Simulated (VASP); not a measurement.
Given:

```yaml
crystal:
  lattice:
    - [2.28749, -3.96204, 0.00000]
    - [2.28749, 3.96204, 0.00000]
    - [0.00000, 0.00000, 7.44183]
  atoms:
    - { symbol: Mg, position: [0.66667, 0.33333, 0.49973] }
    - { symbol: Mg, position: [0.33333, 0.66667, 0.99973] }
    - { symbol: Te, position: [0.66667, 0.33333, 0.87627] }
    - { symbol: Te, position: [0.33333, 0.66667, 0.37627] }
```

These are MS2 meta-GGA, VASP's PBE PAW potentials (set 64) (plane waves; VASP) values and carry that method's errors. Numerical set-up: 520 eV cut-off, 6×6×4 Γ-centred mesh, tetrahedra with Blöchl corrections, potentials Mg Te.

Unless said otherwise, spin-orbit coupling is left out, though it shifts the bands of the heavy elements here.

Question: Tabulate the total density of states (states/eV per cell) against energy (eV; zero at the valence-band maximum or, without a gap, the Fermi level).

Answer: 
(E (eV), DOS (states/eV)): (-9.93, 2.07); (-9.62, 8.17); (-9.42, 9.13); (-9.11, 0.00); (-8.80, 0.00); (-8.49, 0.00); (-8.29, 0.00); (-7.98, 0.00); (-7.67, 0.00); (-7.36, 0.00); (-7.15, 0.00); (-6.85, 0.00); (-6.54, 0.00); (-6.33, 0.00); (-6.02, 0.00); (-5.71, 0.00); (-5.41, 0.00); (-5.20, 0.00); (-4.89, 0.00); (-4.58, 0.00); (-4.27, 0.00); (-4.07, 0.00); (-3.76, 0.00); (-3.45, 0.00); (-3.25, 0.00); (-2.94, 6.78); (-2.63, 3.37); (-2.32, 1.57); (-2.12, 1.29); (-1.81, 3.18); (-1.50, 3.87); (-1.19, 4.44); (-0.98, 6.04); (-0.68, 9.24); (-0.37, 3.63); (-0.06, 0.49); (0.15, 0.00); (0.46, 0.00); (0.76, 0.00); (0.97, 0.00); (1.28, 0.00); (1.59, 0.00); (1.90, 0.00); (2.10, 0.00); (2.41, 0.00); (2.72, 0.00); (3.03, 0.00); (3.23, 0.00); (3.54, 0.08); (3.85, 2.14); (4.06, 3.78); (4.36, 4.18); (4.67, 2.72); (4.98, 1.45); (5.19, 5.88); (5.50, 3.81); (5.80, 3.09); (6.11, 0.37); (6.32, 0.01); (6.63, 0.00)
Within 2 eV below the valence-band maximum the largest weight inside VASP's projection spheres is Te p.

The compound is MgTe in the wurtzite structure. It was relaxed first.
